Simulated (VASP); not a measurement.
Calculation: LDA (Ceperley-Alder, Perdew-Zunger), VASP's LDA PAW potentials (set 64) (plane waves; VASP).

Input for VASP

KPOINTS:
```
k-points along high-symmetry lines
10
Line-mode
Reciprocal
  0.000000   0.000000   0.000000 ! GAMMA
  0.000000   0.500000   0.000000 ! M

  0.000000   0.500000   0.000000 ! M
 -0.333333   0.666667   0.000000 ! K

 -0.333333   0.666667   0.000000 ! K
  0.000000   0.000000   0.000000 ! GAMMA

  0.000000   0.000000   0.000000 ! GAMMA
  0.000000   0.000000   0.500000 ! A

  0.000000   0.000000   0.500000 ! A
  0.000000   0.500000   0.500000 ! L

  0.000000   0.500000   0.500000 ! L
 -0.333333   0.666667   0.500000 ! H

 -0.333333   0.666667   0.500000 ! H
  0.000000   0.000000   0.500000 ! A

  0.000000   0.500000   0.500000 ! L
  0.000000   0.500000   0.000000 ! M

 -0.333333   0.666667   0.500000 ! H
 -0.333333   0.666667   0.000000 ! K
```

**INCAR**
```
# general
SYSTEM = Be
PREC   = Accurate
ENCUT  = 400
LREAL  = .False.
LASPH  = .True.
ICHARG = 11

# electronic loop
EDIFF  = 1E-7
NELM   = 100
ALGO   = Normal

# smearing
ISMEAR = 0
SIGMA  = 0.05

# output
LWAVE  = .False.
LCHARG = .False.
LORBIT = 11
```

### POSCAR
```
Be
1
    1.1165531377    -1.9339266022     0.0000000000
    1.1165531377     1.9339266022     0.0000000000
    0.0000000000     0.0000000000     3.5088501913
Be
2
Direct
  0.3333330000   0.6666670000   0.2500000000
  0.6666670000   0.3333330000   0.7500000000
```

POTCAR, in this order: Be (LDA.64 set). Program: vasp_std. Read from the step before: CHGCAR.

The resulting files:

OSZICAR:
```
       N       E                     dE             d eps       ncg     rms          rms(c)
DAV:   1    -0.441220705213E+01   -0.44122E+01   -0.15194E+03  1122   0.428E+02
DAV:   2    -0.758208810050E+01   -0.31699E+01   -0.30040E+01  1566   0.406E+01
DAV:   3    -0.760011093938E+01   -0.18023E-01   -0.17991E-01  1344   0.315E+00
DAV:   4    -0.760011786260E+01   -0.69232E-05   -0.69236E-05  1542   0.561E-02
DAV:   5    -0.760011787068E+01   -0.80805E-08   -0.77792E-08  1308   0.104E-03
DAV:   6    -0.760011787059E+01    0.87326E-10   -0.17358E-10  1392   0.388E-05
   1 F= -.76001179E+01 E0= -.75987525E+01  d E =-.273066E-02
```

OUTCAR:
```
 val. band max:        6.1222461766   @ k =  -0.3333   0.6667   0.0000

 cond. band min:       6.3109027030   @ k =   0.0000   0.3889   0.0000



 k-point     1 :       0.0000    0.0000    0.0000
  band No.  band energies     occupation
      1      -4.3111      2.00000
      2       2.5471      2.00000
      3       8.5339      0.00000
      4      23.3471      0.00000
      5      23.3472      0.00000
      6      26.2784      0.00000

 k-point     2 :       0.0000    0.0556    0.0000
  band No.  band energies     occupation
      1      -4.2227      2.00000
      2       2.6664      2.00000
      3       8.5521      0.00000
      4      22.6270      0.00000
      5      22.7866      0.00000
      6      26.2980      0.00000

 k-point     3 :       0.0000    0.1111    0.0000
  band No.  band energies     occupation
      1      -3.9574      2.00000
      2       3.0239      2.00000
      3       8.6007      0.00000
      4      20.8564      0.00000
      5      21.6562      0.00000
      6      26.2766      0.00000

 k-point     4 :       0.0000    0.1667    0.0000
  band No.  band energies     occupation
      1      -3.5147      2.00000
      2       3.6183      2.00000
      3       8.6532      0.00000
      4      18.6674      0.00000
      5      20.4530      0.00000
      6      26.0119      0.00000

 k-point     5 :       0.0000    0.2222    0.0000
  band No.  band energies     occupation
      1      -2.8944      2.00000
      2       4.4472      2.00000
      3       8.6346      0.00000
      4      16.5203      0.00000
      5      19.3451      0.00000
      6      24.5292      0.00000

 k-point     6 :       0.0000    0.2778    0.0000
  band No.  band energies     occupation
      1      -2.0977      2.00000
      2       5.5055      2.00000
      3       8.3655      0.00000
      4      14.7917      0.00000
      5      18.3979      0.00000
      6      22.1306      0.00000

...
```

The density is held fixed in this step, so its total energy and stress have no physical meaning. Be is a metal: band 2 is filled at some k-points and empty at others. The "val. band max" and "cond. band min" in OUTCAR are only the highest filled and lowest empty levels among the sampled k-points, so their difference is not a band gap.

The compound is Be in the hcp structure. It was relaxed first, which changed the volume by -7 %.
